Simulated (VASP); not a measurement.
## SbAs in an idealised, undistorted structure (space group R-3m): computed properties

Computed with r2SCAN meta-GGA, VASP's PBE PAW potentials (set 64) (plane waves; VASP).

For this idealised SbAs, the space group is R-3m (166) and the cell is a = b = 4.088 Å, c = 10.147 Å, α = β = 90.00°, γ = 120.00°. The volume per atom comes out as 24.48 Å³/atom, the band gap (over mesh and band path) comes out as none (metal, semimetal or under 0.01 eV) and the density comes out as 6.67 g/cm³.

```
AsSb
1.0
    2.04403     1.18012     3.38220
   -2.04403     1.18012     3.38220
    0.00000    -2.36024     3.38220
As Sb
1 1
Cartesian
  0.00000   2.36024   6.76439
  0.00000   0.00000   5.07329
```

Unless said otherwise, spin-orbit coupling is left out, though it shifts the bands of the heavy elements here.

The structure comes from a measured SbAs entry (R-3m) of the Crystallography Open Database, whose conditions weren't checked. It was relaxed first. Symmetry was kept, which holds As and Sb on inversion centres, each with six equally distant neighbours, as in a slightly distorted rock-salt structure. Real SbAs has puckered layers with three short and three long bonds per atom, so the cell and density here belong to the idealised structure and not to the real material. The missing gap is likewise computed for the idealised structure, though real SbAs is a semimetal too.
